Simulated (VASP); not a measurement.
All values below come from RPBE GGA, VASP's PBE PAW potentials (set 64) (plane waves; VASP).

VASP input:

### INCAR
```
! general
SYSTEM  = Sb
PREC    = Accurate
ENCUT   = 520
LREAL   = .False.
LASPH   = .True.

! electronic loop
EDIFF   = 1E-7
NELM    = 100
ALGO    = Normal
LMAXMIX = 4

! smearing
ISMEAR  = 0
SIGMA   = 0.05

! functional
GGA     = RP

! ions
IBRION  = 2
NSW     = 30
ISIF    = 4
EDIFFG  = -0.01

! output
LWAVE   = .False.
LCHARG  = .False.
```

File POSCAR:
```
Sb
1.0
  4.0401294152  -2.1607556311   0.0239182485
  4.0401294152   2.1607556311   0.0239182485
  2.8634731166   0.0000000000   3.5766747881
Sb
2
Cart
  2.5288867262   0.0000000000   0.8375550975
  8.4148452208  -0.0000000000   2.7869561876
```

**KPOINTS**
```
kpoints
0
G
 7 7 7
```

POTCAR, in this order: Sb (PBE.64 set). Program: vasp_std.

The resulting files:

**OSZICAR**
```
       N       E                     dE             d eps       ncg     rms          rms(c)
DAV:   1     0.388689921901E+02    0.38869E+02   -0.36677E+03   792   0.869E+02
DAV:   2    -0.591501504851E+01   -0.44784E+02   -0.44395E+02  1120   0.122E+02
DAV:   3    -0.751547669234E+01   -0.16005E+01   -0.15596E+01   934   0.284E+01
DAV:   4    -0.752957187655E+01   -0.14095E-01   -0.14092E-01  1008   0.312E+00
DAV:   5    -0.752967227373E+01   -0.10040E-03   -0.10040E-03   908   0.264E-01    0.309E+00
DAV:   6    -0.753442761133E+01   -0.47553E-02   -0.30234E-03   883   0.507E-01    0.188E+00
DAV:   7    -0.753789907497E+01   -0.34715E-02   -0.81051E-03   803   0.819E-01    0.897E-02
DAV:   8    -0.753816677407E+01   -0.26770E-03   -0.36155E-04   884   0.143E-01    0.268E-02
DAV:   9    -0.753824982413E+01   -0.83050E-04   -0.14266E-04   820   0.884E-02    0.592E-03
DAV:  10    -0.753825295917E+01   -0.31350E-05   -0.83293E-06   987   0.202E-02    0.261E-03
DAV:  11    -0.753825345891E+01   -0.49975E-06   -0.15412E-06   826   0.980E-03    0.219E-03
DAV:  12    -0.753825408541E+01   -0.62650E-06   -0.16160E-07   831   0.293E-03    0.334E-04
DAV:  13    -0.753825409517E+01   -0.97549E-08   -0.36676E-08   429   0.148E-03
   1 F= -.75382541E+01 E0= -.75382534E+01  d E =-.753825E+01
       N       E                     dE             d eps       ncg     rms          rms(c)
DAV:   1    -0.754802435408E+01   -0.97703E-02   -0.27736E-01   812   0.321E+00    0.134E-01
DAV:   2    -0.754867084807E+01   -0.64649E-03   -0.71590E-03   835   0.713E-01    0.600E-02
DAV:   3    -0.754863768426E+01    0.33164E-04   -0.16554E-04   959   0.102E-01    0.240E-02
DAV:   4    -0.754863610951E+01    0.15747E-05   -0.26286E-05   828   0.369E-02    0.903E-03
DAV:   5    -0.754863581981E+01    0.28970E-06   -0.25840E-06   823   0.110E-02    0.180E-03
DAV:   6    -0.754863593151E+01   -0.11170E-06   -0.23715E-07   800   0.352E-03    0.551E-04
DAV:   7    -0.754863596534E+01   -0.33826E-07   -0.43125E-08   464   0.165E-03
   2 F= -.75486360E+01 E0= -.75486359E+01  d E =-.103819E-01
       N       E                     dE             d eps       ncg     rms          rms(c)
DAV:   1    -0.755135514356E+01   -0.27192E-02   -0.63005E-01   829   0.481E+00    0.183E-01
DAV:   2    -0.755283347168E+01   -0.14783E-02   -0.15960E-02   829   0.107E+00    0.913E-02
DAV:   3    -0.755278096048E+01    0.52511E-04   -0.37715E-04   960   0.154E-01    0.335E-02
DAV:   4    -0.755278405302E+01   -0.30925E-05   -0.46925E-05   830   0.512E-02    0.134E-02
DAV:   5    -0.755278371560E+01    0.33742E-06   -0.55605E-06   823   0.155E-02    0.221E-03
DAV:   6    -0.755278394717E+01   -0.23158E-06   -0.48576E-07   894   0.500E-03    0.744E-04
DAV:   7    -0.755278401530E+01   -0.68124E-07   -0.97423E-08   616   0.244E-03
   3 F= -.75527840E+01 E0= -.75527840E+01  d E =-.145299E-01
       N       E                     dE             d eps       ncg     rms          rms(c)
DAV:   1    -0.755292821121E+01   -0.14426E-03   -0.16297E-02   838   0.772E-01    0.317E-02
DAV:   2    -0.755297041121E+01   -0.42200E-04   -0.41688E-04   819   0.173E-01    0.144E-02
DAV:   3    -0.755297145590E+01   -0.10447E-05   -0.80822E-06   963   0.239E-02    0.591E-03
DAV:   4    -0.755297266536E+01   -0.12095E-05   -0.13756E-06   817   0.872E-03    0.186E-03
DAV:   5    -0.755297278256E+01   -0.11721E-06   -0.11081E-07   469   0.238E-03    0.427E-04
DAV:   6    -0.755297277190E+01    0.10669E-07   -0.13734E-08   399   0.977E-04
   4 F= -.75529728E+01 E0= -.75529727E+01  d E =-.147187E-01
       N       E                     dE             d eps       ncg     rms          rms(c)
DAV:   1    -0.755389504773E+01   -0.92227E-03   -0.27455E-02   819   0.965E-01    0.700E-02
DAV:   2    -0.755383937993E+01    0.55668E-04   -0.72001E-04   833   0.210E-01    0.413E-02
DAV:   3    -0.755380995291E+01    0.29427E-04   -0.22464E-04   979   0.922E-02    0.856E-03
DAV:   4    -0.755381213189E+01   -0.21790E-05   -0.19947E-05   818   0.351E-02    0.511E-03
DAV:   5    -0.755381254698E+01   -0.41509E-06   -0.18331E-06   908   0.103E-02    0.167E-03
DAV:   6    -0.755381256727E+01   -0.20293E-07   -0.12337E-07   501   0.266E-03
   5 F= -.75538126E+01 E0= -.75538126E+01  d E =-.839795E-03
       N       E                     dE             d eps       ncg     rms          rms(c)
DAV:   1    -0.755405558758E+01   -0.24304E-03   -0.16148E-02   819   0.739E-01    0.536E-02
DAV:   2    -0.755402374112E+01    0.31846E-04   -0.41945E-04   833   0.160E-01    0.316E-02
DAV:   3    -0.755400660856E+01    0.17133E-04   -0.13001E-04   980   0.702E-02    0.650E-03
DAV:   4    -0.755400788197E+01   -0.12734E-05   -0.11570E-05   819   0.267E-02    0.390E-03
DAV:   5    -0.755400811340E+01   -0.23143E-06   -0.10728E-06   909   0.785E-03    0.128E-03
DAV:   6    -0.755400812016E+01   -0.67676E-08   -0.71697E-08   421   0.204E-03
   6 F= -.75540081E+01 E0= -.75540081E+01  d E =-.103535E-02
```

### OUTCAR
```
------------------------ aborting loop because EDIFF is reached ----------------------------------------
  FORCE on cell =-STRESS in cart. coord.  units (eV):
  Direction    XX          YY          ZZ          XY          YZ          ZX
  --------------------------------------------------------------------------------------
  Total        0.7837906      0.7838217      0.7838185     -0.0000000      0.0000000     -0.0000105
  in kB       20.2052177     20.2060211     20.2059382     -0.0000000      0.0000000     -0.0002716
  external PRESSURE =      20.2057257 kB  Pullay stress =       0.0000000 kB
  volume of cell :       62.15
      direct lattice vectors                 reciprocal lattice vectors
     3.968850883 -2.183437249 -0.013483743     0.125649262 -0.228996734 -0.097659369
     3.968850883  2.183437249 -0.013483743     0.125649262  0.228996734 -0.097659369
     2.779843041 -0.000000000  3.576566493     0.000947402  0.000000000  0.278861409
 POSITION                                       TOTAL-FORCE (eV/Angst)
 -----------------------------------------------------------------------------------
      2.51156     -0.00000      0.83182        -0.002837      0.000000     -0.000940
      8.20599     -0.00000      2.71778         0.002837     -0.000000      0.000940
 -----------------------------------------------------------------------------------
    total drift:                               -0.000000      0.000000     -0.000000
  FREE ENERGIE OF THE ION-ELECTRON SYSTEM (eV)
  ---------------------------------------------------
  free  energy   TOTEN  =        -7.5540081202 eV

  energy  without entropy=       -7.5540081177  energy(sigma->0) =       -7.55400812

 reached required accuracy - stopping structural energy minimisation
```
(Selected blocks of OUTCAR.)

### CONTCAR
```
Sb
   1.00000000000000
     3.9688508827225673   -2.1834372492430556   -0.0134837425126368
     3.9688508827225673    2.1834372492430556   -0.0134837425126368
     2.7798430406946899   -0.0000000000000000    3.5765664932377206
  Sb
     2
Direct
     0.2343407646155743    0.2343407646155743    0.2343407646483656
     0.7656592353844258    0.7656592353844258    0.7656592353516343
```

File OUTCAR:
```
 val. band max:        6.7758239002   @ k =   0.4286   0.2857   0.2857

 cond. band min:       7.1349837221   @ k =   0.4286   0.0000   0.0000


 Fermi energy:         6.9554153689

 k-point     1 :       0.0000    0.0000    0.0000
  band No.  band energies     occupation
      1      -5.4349      2.00000
      2       2.1330      2.00000
      3       5.0901      2.00000
      4       5.2559      2.00000
      5       5.2559      2.00000
      6       9.1610      0.00000
      7       9.7127      0.00000
      8       9.7127      0.00000
      9      12.0665      0.00000

 k-point     2 :       0.1429   -0.0000   -0.0000
  band No.  band energies     occupation
      1      -5.2176      2.00000
      2       1.2762      2.00000
      3       5.1223      2.00000
      4       5.2214      2.00000
      5       5.6046      2.00000
      6       8.9252      0.00000
      7       9.1716      0.00000
      8       9.1889      0.00000
      9      11.6081      0.00000

 k-point     3 :       0.2857    0.0000    0.0000
  band No.  band energies     occupation
      1      -4.5746      2.00000
      2      -0.3639      2.00000
      3       5.1805      2.00000
      4       5.1819      2.00000
      5       6.0873      2.00000
      6       8.0313      0.00000
      7       8.1542      0.00000
      8       8.2224      0.00000
      9      12.2907      0.00000

 k-point     4 :       0.4286    0.0000    0.0000
  band No.  band energies     occupation
      1      -3.5602      2.00000
      2      -1.9861      2.00000
      3       5.1950      2.00000
      4       5.3244      2.00000
      5       6.5143      2.00000
      6       7.1350      0.00000
      7       7.3924      0.00000
      8       7.5712      0.00000
      9      13.9212      0.00000

 k-point     5 :       0.1429    0.1429   -0.0000
  band No.  band energies     occupation
      1      -5.1583      2.00000
      2       1.2107      2.00000
      3       4.6041      2.00000
...
```

Unless said otherwise, spin-orbit coupling is left out, though it shifts the bands of the heavy elements here.

The compound is Sb in the a7 structure, a semimetal. The apparent gap between the printed band edges is an artefact of the 7 × 7 × 7 mesh, which misses the small electron and hole pockets. This cell is one point of a volume scan, at 0.94 of the reference volume. Symmetry was kept, so distortions that lower it aren't found.
